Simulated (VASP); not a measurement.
OSZICAR of a VASP run on MnP (relaxed from the CsCl type structure, space group Pm-3m):

**OSZICAR**
```
...
DAV:   5    -0.158040439077E+02   -0.81744E-03   -0.81741E-03  4158   0.876E-01    0.126E+01
DAV:   6    -0.176497245462E+02   -0.18457E+01   -0.24572E+01  3467   0.593E+01    0.227E+01
DAV:   7    -0.138910314623E+02    0.37587E+01   -0.11086E+01  3395   0.454E+01    0.584E+00
DAV:   8    -0.140006964796E+02   -0.10967E+00   -0.47552E-01  3410   0.562E+00    0.251E+00
DAV:   9    -0.140051183573E+02   -0.44219E-02   -0.12063E-01  3563   0.349E+00    0.121E+00
DAV:  10    -0.140065092937E+02   -0.13909E-02   -0.12107E-02  3619   0.871E-01    0.831E-01
DAV:  11    -0.140083506498E+02   -0.18414E-02   -0.35113E-03  3591   0.674E-01    0.356E-01
DAV:  12    -0.140088972286E+02   -0.54658E-03   -0.10765E-03  3584   0.347E-01    0.110E-01
DAV:  13    -0.140089401316E+02   -0.42903E-04   -0.15513E-04  4036   0.101E-01    0.351E-02
DAV:  14    -0.140089409550E+02   -0.82338E-06   -0.24066E-05  3598   0.368E-02    0.128E-02
DAV:  15    -0.140089408646E+02    0.90364E-07   -0.43090E-06  3611   0.238E-02
   1 F= -.14008941E+02 E0= -.14008741E+02  d E =-.140089E+02  mag=     3.3884
       N       E                     dE             d eps       ncg     rms          rms(c)
DAV:   1    -0.344997117297E+02   -0.20491E+02   -0.20800E+02  3367   0.190E+02    0.474E+01
DAV:   2    -0.374724275563E+02   -0.29727E+01   -0.16861E+02  3360   0.171E+02    0.456E+01
DAV:   3    -0.160393669464E+02    0.21433E+02   -0.96416E+01  3416   0.113E+02    0.175E+01
DAV:   4    -0.148500261222E+02    0.11893E+01   -0.47200E+00  3535   0.204E+01    0.105E+01
DAV:   5    -0.146528019060E+02    0.19722E+00   -0.19864E-01  3787   0.420E+00    0.711E+00
DAV:   6    -0.145672259934E+02    0.85576E-01   -0.13458E-01  3493   0.358E+00    0.218E+00
DAV:   7    -0.145584295219E+02    0.87965E-02   -0.26495E-02  3794   0.196E+00    0.687E-01
DAV:   8    -0.145586401494E+02   -0.21063E-03   -0.17313E-03  3507   0.445E-01    0.175E-01
DAV:   9    -0.145588948761E+02   -0.25473E-03   -0.35036E-04  3866   0.184E-01    0.160E-01
DAV:  10    -0.145592186641E+02   -0.32379E-03   -0.22761E-04  4267   0.146E-01    0.167E-01
DAV:  11    -0.145589141463E+02    0.30452E-03   -0.20047E-04  3395   0.158E-01    0.147E-01
DAV:  12    -0.145583260376E+02    0.58811E-03   -0.14166E-03  3526   0.393E-01    0.550E-02
DAV:  13    -0.145584766600E+02   -0.15062E-03   -0.17188E-04  3565   0.114E-01    0.222E-02
DAV:  14    -0.145584978339E+02   -0.21174E-04   -0.16588E-05  3521   0.492E-02    0.748E-03
DAV:  15    -0.145584976125E+02    0.22145E-06   -0.16875E-06  2138   0.136E-02
   2 F= -.14558498E+02 E0= -.14558442E+02  d E =-.549557E+00  mag=    -0.0006
       N       E                     dE             d eps       ncg     rms          rms(c)
DAV:   1    -0.146864426003E+03   -0.13231E+03   -0.17012E+03  3598   0.527E+02    0.183E+02
DAV:   2    -0.180496722570E+02    0.12881E+03   -0.27680E+02  3550   0.431E+02    0.432E+01
DAV:   3    -0.111012964022E+02    0.69484E+01   -0.25284E+01  3584   0.597E+01    0.207E+01
DAV:   4    -0.714705630868E+01    0.39542E+01   -0.15251E+01  3634   0.610E+01    0.256E+01
DAV:   5    -0.630666128576E+01    0.84040E+00   -0.14025E+00  3626   0.213E+01    0.159E+01
DAV:   6    -0.641735334596E+01   -0.11069E+00   -0.68599E-02  3668   0.422E+00    0.164E+01
DAV:   7    -0.619839820216E+01    0.21896E+00   -0.45798E-01  3584   0.121E+01    0.413E+00
DAV:   8    -0.616655659055E+01    0.31842E-01   -0.70796E-02  4015   0.432E+00    0.112E+00
DAV:   9    -0.616671248163E+01   -0.15589E-03   -0.41451E-03  3584   0.762E-01    0.116E+00
DAV:  10    -0.616650882849E+01    0.20365E-03   -0.73421E-04  4226   0.341E-01    0.299E-01
DAV:  11    -0.616649247851E+01    0.16350E-04   -0.96590E-05  3778   0.159E-01    0.391E-02
DAV:  12    -0.616649184134E+01    0.63717E-06   -0.13332E-06  2641   0.137E-02
   3 F= -.61664918E+01 E0= -.61664786E+01  d E =0.784245E+01  mag=    -0.0000
       N       E                     dE             d eps       ncg     rms          rms(c)
DAV:   1    -0.175266513732E+03   -0.16910E+03   -0.23939E+03  3360   0.977E+02    0.174E+02
DAV:   2    -0.648837757584E+02    0.11038E+03   -0.79392E+02  3752   0.261E+02    0.901E+01
DAV:   3    -0.183098189045E+02    0.46574E+02   -0.15057E+02  3392   0.130E+02    0.765E+01
DAV:   4    -0.172600640130E+02    0.10498E+01   -0.97853E+00  3479   0.371E+01    0.681E+01
DAV:   5    -0.223536232772E+02   -0.50936E+01   -0.12617E+01  3738   0.565E+01    0.327E+01
DAV:   6    -0.149530367840E+02    0.74006E+01   -0.21297E+01  3416   0.538E+01    0.398E+00
DAV:   7    -0.150237569769E+02   -0.70720E-01   -0.60370E-01  3701   0.104E+01    0.427E+00
DAV:   8    -0.149509183238E+02    0.72839E-01   -0.88256E-02  3731   0.374E+00    0.306E+00
DAV:   9    -0.148890419682E+02    0.61876E-01   -0.95976E-02  3465   0.403E+00    0.122E+00
DAV:  10    -0.148793495936E+02    0.96924E-02   -0.47175E-02  3570   0.271E+00    0.368E-01
DAV:  11    -0.148800149684E+02   -0.66537E-03   -0.21144E-03  3677   0.450E-01    0.298E-01
DAV:  12    -0.148792814312E+02    0.73354E-03   -0.99995E-04  3388   0.445E-01    0.203E-01
DAV:  13    -0.148791085691E+02    0.17286E-03   -0.35120E-04  3885   0.197E-01    0.601E-02
DAV:  14    -0.148790956156E+02    0.12953E-04   -0.28665E-05  3640   0.667E-02    0.260E-02
DAV:  15    -0.148790939102E+02    0.17054E-05   -0.30247E-06  3506   0.143E-02    0.130E-02
DAV:  16    -0.148790929739E+02    0.93633E-06   -0.26937E-06  2882   0.205E-02
   4 F= -.14879093E+02 E0= -.14879244E+02  d E =-.870152E+00  mag=    -0.0078
       N       E                     dE             d eps       ncg     rms          rms(c)
DAV:   1    -0.244085813821E+02   -0.95295E+01   -0.96396E+01  3374   0.142E+02    0.327E+01
DAV:   2    -0.257446420435E+02   -0.13361E+01   -0.84715E+01  3360   0.135E+02    0.276E+01
DAV:   3    -0.153952513831E+02    0.10349E+02   -0.33919E+01  3388   0.822E+01    0.736E+00
DAV:   4    -0.151381767657E+02    0.25707E+00   -0.16148E+00  3500   0.117E+01    0.415E+00
DAV:   5    -0.150705394160E+02    0.67637E-01   -0.87881E-02  3794   0.313E+00    0.183E+00
DAV:   6    -0.150630136386E+02    0.75258E-02   -0.18554E-02  3612   0.108E+00    0.301E-01
DAV:   7    -0.150631221721E+02   -0.10853E-03   -0.74762E-04  3836   0.295E-01    0.704E-02
DAV:   8    -0.150630944630E+02    0.27709E-04   -0.57711E-05  3745   0.977E-02    0.387E-02
DAV:   9    -0.150630889583E+02    0.55047E-05   -0.76284E-06  4300   0.238E-02    0.201E-02
DAV:  10    -0.150630876496E+02    0.13086E-05   -0.14051E-06  2675   0.129E-02    0.773E-03
DAV:  11    -0.150630877719E+02   -0.12234E-06   -0.24477E-07  1701   0.552E-03
   5 F= -.15063088E+02 E0= -.15063127E+02  d E =-.105415E+01  mag=    -0.0000
       N       E                     dE             d eps       ncg     rms          rms(c)
DAV:   1    -0.157130938899E+02   -0.65001E+00   -0.61128E+00  3374   0.401E+01    0.799E+00
DAV:   2    -0.164668739838E+02   -0.75378E+00   -0.93598E+00  3458   0.423E+01    0.102E+01
DAV:   3    -0.150895693413E+02    0.13773E+01   -0.29842E+00  3430   0.244E+01    0.115E+00
DAV:   4    -0.150800772330E+02    0.94921E-02   -0.69735E-02  3458   0.197E+00    0.470E-01
DAV:   5    -0.150787682889E+02    0.13089E-02   -0.45773E-03  4018   0.892E-01    0.196E-01
DAV:   6    -0.150787031615E+02    0.65127E-04   -0.51760E-04  3696   0.297E-01    0.447E-02
DAV:   7    -0.150786996244E+02    0.35371E-05   -0.36310E-05  3794   0.716E-02    0.118E-02
DAV:   8    -0.150787001979E+02   -0.57350E-06   -0.13367E-06  3041   0.120E-02
   6 F= -.15078700E+02 E0= -.15078690E+02  d E =-.106976E+01  mag=     0.0000
       N       E                     dE             d eps       ncg     rms          rms(c)
DAV:   1    -0.151145241315E+02   -0.35825E-01   -0.34052E-01  3374   0.921E+00    0.194E+00
DAV:   2    -0.151502683973E+02   -0.35744E-01   -0.41673E-01  3402   0.984E+00    0.235E+00
DAV:   3    -0.150798135002E+02    0.70455E-01   -0.14774E-01  3444   0.592E+00    0.229E-01
DAV:   4    -0.150791782652E+02    0.63523E-03   -0.42890E-03  3542   0.489E-01    0.659E-02
DAV:   5    -0.150791690848E+02    0.91804E-05   -0.58667E-05  3696   0.824E-02    0.495E-02
DAV:   6    -0.150791697495E+02   -0.66462E-06   -0.19734E-05  3738   0.481E-02    0.684E-03
DAV:   7    -0.150791691143E+02    0.63511E-06   -0.66790E-07  2310   0.783E-03
   7 F= -.15079169E+02 E0= -.15079245E+02  d E =-.107023E+01  mag=     0.0000
       N       E                     dE             d eps       ncg     rms          rms(c)
DAV:   1    -0.151030037876E+02   -0.23834E-01   -0.23227E-01  3374   0.766E+00    0.157E+00
DAV:   2    -0.151284762012E+02   -0.25472E-01   -0.28554E-01  3402   0.811E+00    0.196E+00
DAV:   3    -0.150793823590E+02    0.49094E-01   -0.99238E-02  3416   0.483E+00    0.202E-01
DAV:   4    -0.150789692579E+02    0.41310E-03   -0.25077E-03  3542   0.394E-01    0.489E-02
DAV:   5    -0.150789615860E+02    0.76719E-05   -0.32030E-05  3766   0.608E-02    0.367E-02
DAV:   6    -0.150789600390E+02    0.15470E-05   -0.12495E-05  3696   0.408E-02    0.445E-03
DAV:   7    -0.150789603083E+02   -0.26931E-06   -0.31360E-07  1820   0.699E-03
   8 F= -.15078960E+02 E0= -.15078966E+02  d E =0.208806E-03  mag=     0.0000
       N       E                     dE             d eps       ncg     rms          rms(c)
DAV:   1    -0.150887581469E+02   -0.97981E-02   -0.91132E-02  3374   0.477E+00    0.100E+00
DAV:   2    -0.150984843189E+02   -0.97262E-02   -0.11240E-01  3402   0.511E+00    0.121E+00
DAV:   3    -0.150794628596E+02    0.19021E-01   -0.38813E-02  3430   0.305E+00    0.115E-01
DAV:   4    -0.150792960217E+02    0.16684E-03   -0.11524E-03  3528   0.238E-01    0.378E-02
DAV:   5    -0.150792887694E+02    0.72523E-05   -0.23542E-05  3654   0.557E-02    0.267E-02
DAV:   6    -0.150792890549E+02   -0.28558E-06   -0.68335E-06  3724   0.276E-02
   9 F= -.15079289E+02 E0= -.15079341E+02  d E =-.119941E-03  mag=    -0.0000
```

**Question.** Which electronic solver shows in the log?

**Answer.** It is blocked Davidson (ALGO = Normal, or the opening steps of other solvers). The INCAR had ALGO = Normal.

**Question.** How was spin treated?

**Answer.** Collinear spin (ISPIN = 2): the summary line carries one mag value, 0.00 μB in the cell.

**Question.** Can the final energy be trusted as converged?

**Answer.** Self-consistency was reached. It stopped with EDIFF = 1E-6, NELM = 100, NSW = 60 and EDIFFG = -0.01 after 9 ionic steps (PBE GGA, plane waves, VASP's PBE PAW potentials (set 64)). Energy and stress use the plane-wave basis of the starting cell. The moments were started parallel, and other spin orders were not tried in this run.

The structure was generated: MnP was put into the CsCl type type (Pm-3m), which need not be its known phase. This run relaxes it. Symmetry was kept, so distortions that lower it aren't found.
